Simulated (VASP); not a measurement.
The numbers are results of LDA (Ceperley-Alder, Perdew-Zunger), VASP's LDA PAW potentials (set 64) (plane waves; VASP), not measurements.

Input for VASP

### INCAR
```
SYSTEM = CdTe
PREC = Accurate
ENCUT = 500
EDIFF = 1E-6
NELM = 100
ALGO = Normal
LREAL = .FALSE.
LASPH = .TRUE.
ISMEAR = 0
SIGMA = 0.05
LMAXMIX = 4
LWAVE = .FALSE.
LCHARG = .FALSE.
IBRION = 2
ISIF = 3
NSW = 40
EDIFFG = -0.02
PSTRESS = 300
```

### KPOINTS
```
K-points
0
gamma
  8 8 8
0 0 0
```

File POSCAR:
```
CdTe
1
    0.0000000000     2.8948557860     2.8948557860
    2.8948557860    -0.0000000000     2.8948557860
    2.8948557860     2.8948557860    -0.0000000000
Cd Te
1 1
Direct
  0.0000000000   0.0000000000   0.0000000000
  0.2500000000   0.2500000000   0.2500000000
```

POTCAR, in this order: Cd Te (LDA.64 set). Program: vasp_std.

Unless said otherwise, spin-orbit coupling is left out, though it shifts the bands of the heavy elements here.

Q: Predict the energy per atom (σ→0) and band gap (on the k-mesh).

A: 
The energy per atom (σ→0) is -2.409 eV/atom and the band gap (on the k-mesh) comes out as 1.51 eV.

**OSZICAR**
```
...
DAV:   6    -0.485880704836E+01    0.27349E+00   -0.54445E-01   849   0.130E+01    0.884E+00
DAV:   7    -0.482170291669E+01    0.37104E-01   -0.19519E-01   879   0.379E+00    0.214E+00
DAV:   8    -0.481932129988E+01    0.23816E-02   -0.21566E-02   809   0.235E+00    0.807E-01
DAV:   9    -0.481893741448E+01    0.38389E-03   -0.19392E-03   824   0.472E-01    0.254E-01
DAV:  10    -0.481892189885E+01    0.15516E-04   -0.13322E-04   928   0.118E-01    0.877E-02
DAV:  11    -0.481891781807E+01    0.40808E-05   -0.35639E-05   829   0.830E-02    0.173E-02
DAV:  12    -0.481891765597E+01    0.16209E-06   -0.28771E-06   813   0.274E-02
   1 F= 0.42660099E+01 E0= 0.42660099E+01  d E =0.426601E+01
```

The compound is CdTe in the zinc blende structure. It was relaxed first under an external pressure of 30 GPa. Zinc blende is hypothetical at this pressure: real CdTe turns into denser phases at far lower pressures. F and E0 in the last line of OSZICAR include the pressure-volume term, while the energy per atom doesn't.
